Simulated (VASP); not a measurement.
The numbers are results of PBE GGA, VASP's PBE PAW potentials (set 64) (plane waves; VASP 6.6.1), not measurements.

The input files of a VASP run:

### KPOINTS
```
Automatic
0
Gamma
4 4 1
```

**POSCAR**
```
Ge(111) with 1 NH2 and H
1
    8.1458700000     0.0000000000     0.0000000000
   -4.0729350000     7.0545300000     0.0000000000
    0.0000000000     0.0000000000    29.7279970000
Ge H N
32 9 1
Direct
  0.0000011359   0.0000160301   0.3057205453
  0.1666974919   0.3333566498   0.3328631893
  0.1665878934   0.3332884515   0.4169701190
  0.3333264243   0.1666792931   0.4453232194
  0.3333101888   0.1665786475   0.5291995205
  0.9999904761   0.0004216019   0.5573323859
  0.9990192634   0.0006177376   0.6411697310
  0.1668583764   0.3334044642   0.6686635160
  0.9999904319   0.4999851915   0.3057187634
  0.1666587080   0.8333262620   0.3328615912
  0.1666878943   0.8333572844   0.4169884660
  0.3332977039   0.6666383727   0.4453212112
  0.3333861748   0.6667841816   0.5292134844
  0.0000391845   0.4997239208   0.5573293749
  0.9991436834   0.4985463830   0.6412569193
  0.1644726158   0.8323696168   0.6686526827
  0.5000218447   0.0000218283   0.3057207319
  0.6666496605   0.3333644296   0.3328653947
  0.6667060580   0.3332869891   0.4169697237
  0.8333473285   0.1666757723   0.4453083733
  0.8332961859   0.1666050691   0.5290731287
  0.5002671929   0.0001969938   0.5573740267
  0.5007477468   0.0003373054   0.6414526415
  0.6665528084   0.3332626198   0.6687855071
  0.5000103206   0.5000008306   0.3057087401
  0.6666486387   0.8332987368   0.3328644986
  0.6667205013   0.8334368508   0.4169836420
  0.8333457694   0.6666518386   0.4453248650
  0.8334096346   0.6667663366   0.5292638864
  0.4998991593   0.4999183232   0.5574177648
  0.5003490854   0.5002547114   0.6415317669
  0.6665842217   0.8333610708   0.6688154745
  0.9999965067   0.0000004137   0.2527858893
  0.0000004786   0.5000035474   0.2527848288
  0.4999926812   0.9999959736   0.2527849027
  0.4999900649   0.5000038316   0.2527790632
  0.1227667945   0.9168070382   0.7468520264
  0.0958491959   0.7037981692   0.7468779348
  0.1666080030   0.3332979567   0.7216081402
  0.6667265767   0.8332962280   0.7215929245
  0.6667406749   0.3334429281   0.7216005519
  0.1690682200   0.8342111189   0.7328168528
```

### INCAR
```
# general
SYSTEM  = Ge(111) with 1 NH2 and H
PREC    = Normal
ENCUT   = 450
LREAL   = Auto   # projection in real space or not
LASPH   = T
SYMPREC = 1E-4

# electronic loop
EDIFF   = 1E-5
NELM    = 100
NELMIN  = 4
ALGO    = Normal
LMAXMIX = 4   # l cut-off of mixed one-centre charges

# smearing
ISMEAR  = 0   # Gaussian
SIGMA   = 0.05   # width (eV)

# functional
GGA     = PE

# ions
IBRION  = 2   # conjugate gradients
NSW     = 120   # most ionic steps
ISIF    = 2   # forces and stress, cell fixed
EDIFFG  = -0.03   # ionic stop

# output
LWAVE   = T
LCHARG  = F

# other
LDIPOL  = T
IDIPOL  = 3
DIPOL   = 0.5 0.5 0.5
```

POTCAR, in this order: Ge H N (PBE.64 set). Program: vasp_std.

The run wrote:

File OSZICAR:
```
...
       N       E                     dE             d eps       ncg     rms          rms(c)
DAV:   1    -0.181052617780E+03   -0.28400E-03   -0.40192E-03  1920   0.193E-01    0.190E-02
DAV:   2    -0.181052630900E+03   -0.13120E-04   -0.16554E-04  2360   0.333E-02    0.112E-02
DAV:   3    -0.181052630449E+03    0.45097E-06   -0.10060E-05  1096   0.949E-03    0.693E-03
DAV:   4    -0.181052630932E+03   -0.48323E-06   -0.30949E-06  1056   0.561E-03
  14 F= -.18105263E+03 E0= -.18105263E+03  d E =-.300900E-03
       N       E                     dE             d eps       ncg     rms          rms(c)
DAV:   1    -0.181052897786E+03   -0.26734E-03   -0.28350E-02  1885   0.514E-01    0.493E-02
DAV:   2    -0.181052987966E+03   -0.90180E-04   -0.11610E-03  2312   0.883E-02    0.294E-02
DAV:   3    -0.181052983333E+03    0.46336E-05   -0.88185E-05  2160   0.255E-02    0.187E-02
DAV:   4    -0.181052981684E+03    0.16485E-05   -0.94977E-06  1184   0.108E-02
  15 F= -.18105298E+03 E0= -.18105298E+03  d E =-.651652E-03
       N       E                     dE             d eps       ncg     rms          rms(c)
DAV:   1    -0.181053257486E+03   -0.27415E-03   -0.11401E-02  1910   0.325E-01    0.258E-02
DAV:   2    -0.181053289086E+03   -0.31600E-04   -0.39508E-04  2288   0.503E-02    0.173E-02
DAV:   3    -0.181053286620E+03    0.24654E-05   -0.21541E-05  1680   0.137E-02    0.118E-02
DAV:   4    -0.181053286658E+03   -0.38013E-07   -0.40974E-06  1123   0.641E-03
  16 F= -.18105329E+03 E0= -.18105328E+03  d E =-.304974E-03
       N       E                     dE             d eps       ncg     rms          rms(c)
DAV:   1    -0.181053392351E+03   -0.10573E-03   -0.19031E-02  1895   0.419E-01    0.358E-02
DAV:   2    -0.181053435488E+03   -0.43137E-04   -0.61705E-04  2288   0.646E-02    0.217E-02
DAV:   3    -0.181053432400E+03    0.30877E-05   -0.57182E-05  2035   0.209E-02    0.145E-02
DAV:   4    -0.181053432049E+03    0.35138E-06   -0.82858E-06  1312   0.952E-03
  17 F= -.18105343E+03 E0= -.18105343E+03  d E =-.450365E-03
       N       E                     dE             d eps       ncg     rms          rms(c)
DAV:   1    -0.181053573894E+03   -0.14149E-03   -0.29924E-03  1930   0.163E-01    0.159E-02
DAV:   2    -0.181053582678E+03   -0.87846E-05   -0.11709E-04  2280   0.262E-02    0.916E-03
DAV:   3    -0.181053582675E+03    0.32915E-08   -0.92899E-06  1175   0.868E-03    0.560E-03
DAV:   4    -0.181053582951E+03   -0.27582E-06   -0.19260E-06  1050   0.440E-03
  18 F= -.18105358E+03 E0= -.18105358E+03  d E =-.150902E-03
       N       E                     dE             d eps       ncg     rms          rms(c)
DAV:   1    -0.181053680552E+03   -0.97877E-04   -0.15960E-02  1880   0.375E-01    0.324E-02
DAV:   2    -0.181053734494E+03   -0.53942E-04   -0.63795E-04  2368   0.595E-02    0.202E-02
DAV:   3    -0.181053731113E+03    0.33817E-05   -0.23469E-05  1616   0.140E-02    0.134E-02
DAV:   4    -0.181053730238E+03    0.87441E-06   -0.99105E-06  1326   0.868E-03
  19 F= -.18105373E+03 E0= -.18105373E+03  d E =-.298190E-03
       N       E                     dE             d eps       ncg     rms          rms(c)
DAV:   1    -0.181053834329E+03   -0.10322E-03   -0.58184E-04  1930   0.707E-02    0.777E-03
DAV:   2    -0.181053836798E+03   -0.24688E-05   -0.27242E-05  1608   0.130E-02    0.507E-03
DAV:   3    -0.181053837093E+03   -0.29457E-06   -0.24757E-06  1035   0.450E-03    0.298E-03
DAV:   4    -0.181053837472E+03   -0.37901E-06   -0.10202E-06  1035   0.281E-03
  20 F= -.18105384E+03 E0= -.18105383E+03  d E =-.107234E-03
       N       E                     dE             d eps       ncg     rms          rms(c)
DAV:   1    -0.181054051432E+03   -0.21434E-03   -0.51928E-03  1910   0.210E-01    0.223E-02
DAV:   2    -0.181054070496E+03   -0.19063E-04   -0.23889E-04  2384   0.374E-02    0.138E-02
DAV:   3    -0.181054069955E+03    0.54118E-06   -0.13018E-05  1344   0.101E-02    0.800E-03
DAV:   4    -0.181054070315E+03   -0.35992E-06   -0.33674E-06  1071   0.558E-03
  21 F= -.18105407E+03 E0= -.18105407E+03  d E =-.340076E-03
       N       E                     dE             d eps       ncg     rms          rms(c)
DAV:   1    -0.181054021958E+03    0.47997E-04   -0.20736E-02  1880   0.420E-01    0.449E-02
DAV:   2    -0.181054095004E+03   -0.73046E-04   -0.95243E-04  2360   0.748E-02    0.276E-02
DAV:   3    -0.181054092647E+03    0.23574E-05   -0.60276E-05  2208   0.206E-02    0.161E-02
DAV:   4    -0.181054092318E+03    0.32841E-06   -0.73627E-06  1280   0.924E-03
  22 F= -.18105409E+03 E0= -.18105409E+03  d E =-.362080E-03
       N       E                     dE             d eps       ncg     rms          rms(c)
DAV:   1    -0.181054155458E+03   -0.62811E-04   -0.41117E-03  1915   0.186E-01    0.195E-02
DAV:   2    -0.181054169319E+03   -0.13861E-04   -0.18816E-04  2352   0.329E-02    0.122E-02
DAV:   3    -0.181054167766E+03    0.15536E-05   -0.68692E-06  1105   0.784E-03    0.715E-03
DAV:   4    -0.181054167285E+03    0.48043E-06   -0.41578E-06  1108   0.576E-03
  23 F= -.18105417E+03 E0= -.18105416E+03  d E =-.437047E-03
       N       E                     dE             d eps       ncg     rms          rms(c)
DAV:   1    -0.181054270851E+03   -0.10309E-03   -0.17446E-03  1910   0.122E-01    0.113E-02
DAV:   2    -0.181054277430E+03   -0.65790E-05   -0.73581E-05  2176   0.212E-02    0.668E-03
DAV:   3    -0.181054277089E+03    0.34077E-06   -0.15246E-06  1035   0.455E-03    0.408E-03
DAV:   4    -0.181054277337E+03   -0.24762E-06   -0.23468E-06  1035   0.470E-03
  24 F= -.18105428E+03 E0= -.18105427E+03  d E =-.110051E-03
       N       E                     dE             d eps       ncg     rms          rms(c)
DAV:   1    -0.181054423914E+03   -0.14682E-03   -0.13621E-02  1890   0.342E-01    0.318E-02
DAV:   2    -0.181054475918E+03   -0.52004E-04   -0.60039E-04  2368   0.604E-02    0.187E-02
DAV:   3    -0.181054472758E+03    0.31605E-05   -0.12788E-05  1400   0.124E-02    0.116E-02
DAV:   4    -0.181054473375E+03   -0.61729E-06   -0.17282E-05  1540   0.118E-02
  25 F= -.18105447E+03 E0= -.18105447E+03  d E =-.306090E-03
       N       E                     dE             d eps       ncg     rms          rms(c)
DAV:   1    -0.181054339209E+03    0.13355E-03   -0.54616E-02  1860   0.685E-01    0.639E-02
DAV:   2    -0.181054545391E+03   -0.20618E-03   -0.24094E-03  2344   0.121E-01    0.377E-02
DAV:   3    -0.181054531772E+03    0.13619E-04   -0.55122E-05  2104   0.249E-02    0.231E-02
DAV:   4    -0.181054532616E+03   -0.84387E-06   -0.59758E-05  2048   0.215E-02
  26 F= -.18105453E+03 E0= -.18105453E+03  d E =-.365330E-03
       N       E                     dE             d eps       ncg     rms          rms(c)
DAV:   1    -0.181054523125E+03    0.86470E-05   -0.13973E-02  1885   0.348E-01    0.314E-02
DAV:   2    -0.181054570257E+03   -0.47132E-04   -0.58795E-04  2328   0.600E-02    0.184E-02
DAV:   3    -0.181054566353E+03    0.39035E-05   -0.15526E-05  1435   0.131E-02    0.112E-02
DAV:   4    -0.181054565604E+03    0.74898E-06   -0.11452E-05  1259   0.983E-03
  27 F= -.18105457E+03 E0= -.18105456E+03  d E =-.398319E-03
       N       E                     dE             d eps       ncg     rms          rms(c)
DAV:   1    -0.181054750118E+03   -0.18377E-03   -0.96205E-03  1890   0.285E-01    0.242E-02
DAV:   2    -0.181054780542E+03   -0.30423E-04   -0.37490E-04  2344   0.477E-02    0.157E-02
DAV:   3    -0.181054778793E+03    0.17485E-05   -0.19358E-05  1504   0.120E-02    0.101E-02
DAV:   4    -0.181054778016E+03    0.77669E-06   -0.48630E-06  1144   0.754E-03
  28 F= -.18105478E+03 E0= -.18105478E+03  d E =-.212412E-03
```

OUTCAR:
```
------------------------ aborting loop because EDIFF is reached ----------------------------------------
  FORCE on cell =-STRESS in cart. coord.  units (eV):
  Direction    XX          YY          ZZ          XY          YZ          ZX
  --------------------------------------------------------------------------------------
  Total        1.3531126      1.4793622     -1.6473818     -0.0549063     -0.0643727      0.0508164
  in kB        1.2690341      1.3874390     -1.5450184     -0.0514946     -0.0603727      0.0476588
  external PRESSURE =       0.3704849 kB  Pullay stress =       0.0000000 kB
  volume of cell :     1708.33
      direct lattice vectors                 reciprocal lattice vectors
     8.145870000  0.000000000  0.000000000     0.122761596  0.070876444  0.000000000
    -4.072935000  7.054530000  0.000000000     0.000000000  0.141752888  0.000000000
     0.000000000  0.000000000 29.727997000     0.000000000  0.000000000  0.033638324
 POSITION                                       TOTAL-FORCE (eV/Angst)
 -----------------------------------------------------------------------------------
      0.00261      0.00106      9.10890         0.002030     -0.006204      0.003082
      0.00175      2.35266      9.90190         0.002039      0.001715      0.004358
      0.00087      2.35182     12.39479         0.000523     -0.003369      0.007568
      2.03730      1.17618     13.23775        -0.011812     -0.002744      0.007292
      2.04032      1.17838     15.73412        -0.002642     -0.000143     -0.002602
     -0.00206      0.00600     16.56095         0.000664      0.010788     -0.000974
      8.13326      0.00010     19.05290         0.000552     -0.001472     -0.013017
      0.00268      2.35110     19.85117        -0.014025     -0.010011      0.005476
     -2.03448      3.52861      9.10825        -0.000138      0.003619      0.007588
     -2.03440      5.87949      9.90594        -0.002368     -0.004351      0.012251
     -2.03632      5.87807     12.39921         0.000184      0.000299     -0.007627
      0.00048      4.70265     13.23873        -0.000042     -0.001463      0.003255
      0.00464      4.70558     15.73593         0.011233      0.003169     -0.013813
     -2.03231      3.53157     16.56890        -0.005931      0.009770      0.005688
      6.10360      3.51582     19.06307         0.007406      0.008093     -0.015633
     -2.06108      5.86422     19.88235        -0.001930      0.004181     -0.021113
      4.07513      0.00089      9.10823         0.000952     -0.001431      0.012066
      4.07390      2.35295      9.90106        -0.003758     -0.002979     -0.008719
      4.07191      2.35280     12.39150         0.005225     -0.007115      0.002651
      6.10747      1.17641     13.23299         0.004103      0.007326     -0.009464
      6.10417      1.18127     15.72812         0.001845     -0.015378      0.016906
      4.07237      0.00016     16.57945        -0.000233      0.005522      0.003057
     -0.02438      7.04137     19.06876         0.014456      0.008237     -0.010456
      4.06832      2.33752     19.85696        -0.002824     -0.000869      0.013453
      2.03822      3.52894      9.10576        -0.002806     -0.001232      0.006632
      2.03864      5.87943      9.90263        -0.002995      0.000912      0.007813
      2.03681      5.87781     12.39574         0.003028      0.002640     -0.001584
      4.07283      4.70237     13.23943        -0.003622     -0.000916     -0.005342
      4.07190      4.70363     15.73625        -0.000449     -0.000872     -0.003793
      2.03676      3.52695     16.58311         0.003202      0.007296     -0.014723
      2.04061      3.53443     19.07130        -0.000470     -0.002454      0.015565
      2.02321      5.88787     19.85813        -0.005566      0.007915      0.015531
      0.00090      0.00013      7.53870         0.002498     -0.001201      0.006432
     -2.03551      3.52764      7.53826         0.001343      0.002045      0.003717
      0.00079      7.05449      7.53831        -0.001027     -0.002037      0.002432
      2.03682      3.52765      7.53630        -0.000657      0.000872     -0.003333
     -2.72984      6.47252     22.17730         0.025964     -0.012751     -0.005887
     -2.09241      4.95342     22.17388        -0.009041     -0.013212      0.003284
     -0.00070      2.34737     21.42218        -0.001779     -0.005037      0.006221
      2.04053      5.88137     21.42648        -0.001362      0.002701     -0.008408
      4.07510      2.35349     21.42636        -0.002477     -0.004046     -0.007976
     -1.98525      5.89182     21.78376        -0.009293      0.014188     -0.017857
 -----------------------------------------------------------------------------------
    total drift:                                0.004073      0.034737      0.403770
  FREE ENERGIE OF THE ION-ELECTRON SYSTEM (eV)
  ---------------------------------------------------
  free  energy   TOTEN  =      -181.0547780163 eV

  energy  without entropy=     -181.0547719902  energy(sigma->0) =     -181.05477500

 reached required accuracy - stopping structural energy minimisation
```
(Selected blocks of OUTCAR.)

File CONTCAR:
```
Ge(111) with 1 NH2 and H
   1.00000000000000
     8.1458700000000004    0.0000000000000000    0.0000000000000000
    -4.0729350000000002    7.0545299999999997    0.0000000000000000
     0.0000000000000000    0.0000000000000000   29.7279969999999985
  Ge              H               N
    32     9     1
Direct
     0.0003950344691679    0.0001496601940265    0.3064079762980944
     0.1669629729812431    0.3334967927434199    0.3330833643643768
     0.1667955112073658    0.3333774489330196    0.4169399926678792
     0.3334658327550434    0.1667265410996445    0.4452956365055893
     0.3339918655949125    0.1670383157950767    0.5292694464571538
     0.0001726779532123    0.0008505703188197    0.5570827631295889
     0.9984592582321371    0.0000136658337278    0.6409076192051804
     0.1669659039175763    0.3332749552691682    0.6677601032294862
     0.0003390354390758    0.5001908042267099    0.3063862438252675
     0.1669714212305533    0.8334350926959315    0.3332191322165174
     0.1666348331889204    0.8332335010117728    0.4170886412542144
     0.3333657833632862    0.6666135904157914    0.4453286638777893
     0.3340846762971031    0.6670302265267762    0.5293303465605825
     0.0008158430898969    0.5006106977428988    0.5573500362886586
     0.9984772194942240    0.4983783180988776    0.6412497546656651
     0.1626140832223242    0.8312705936481617    0.6688090275525553
     0.5003323600104647    0.0001263076915228    0.3063856090991462
     0.6668868008054626    0.3335375393244356    0.3330551063746592
     0.6666325059248351    0.3335160633807733    0.4168294605265377
     0.8331420549008459    0.1667595047329273    0.4451354781400928
     0.8330819564460147    0.1674481061682680    0.5290676237319381
     0.4999422087373959    0.0000227876327071    0.5577048728242047
     0.4960742372723037    0.9981343695602024    0.6414410184527625
     0.6651086222355984    0.3313496927131102    0.6679548444471863
     0.5003336864651327    0.5002378756439181    0.3063024702213499
     0.6669793571125747    0.8334263402784262    0.3331079495046942
     0.6666398932291355    0.8331965105047885    0.4169719800692934
     0.8332745897673474    0.6665742594180241    0.4453523099721895
     0.8332492786524918    0.6667534187527792    0.5293411077660308
     0.5000132010575461    0.4999552763144199    0.5578279236766012
     0.5010159798237003    0.5010155498050093    0.6415266157428089
     0.6656835865395715    0.8346221746701792    0.6679943741200374
     0.0001199904634733    0.0000188022627156    0.2535893254315397
     0.0001441487569873    0.5000526443311779    0.2535742886267738
     0.5000940617075219    0.9999941939805509    0.2535759947596491
     0.5000701508986477    0.5000540480430951    0.2535084361869527
     0.1236305775493383    0.9174989767009113    0.7460073586635994
     0.0942127870878181    0.7021614548115402    0.7458921959536395
     0.1662873672988696    0.3327471720696829    0.7206060785897002
     0.6673496402006727    0.8337013567081684    0.7207507277727285
     0.6670729384378132    0.3336135590330709    0.7207467600232872
     0.1738790660823867    0.8351822410138112    0.7327693412240197
```

Only the atoms were relaxed; the cell was held fixed, so the stress left at the end plays no part in the result.

The cell is a thin slab with vacuum, built from Ge (diamond).
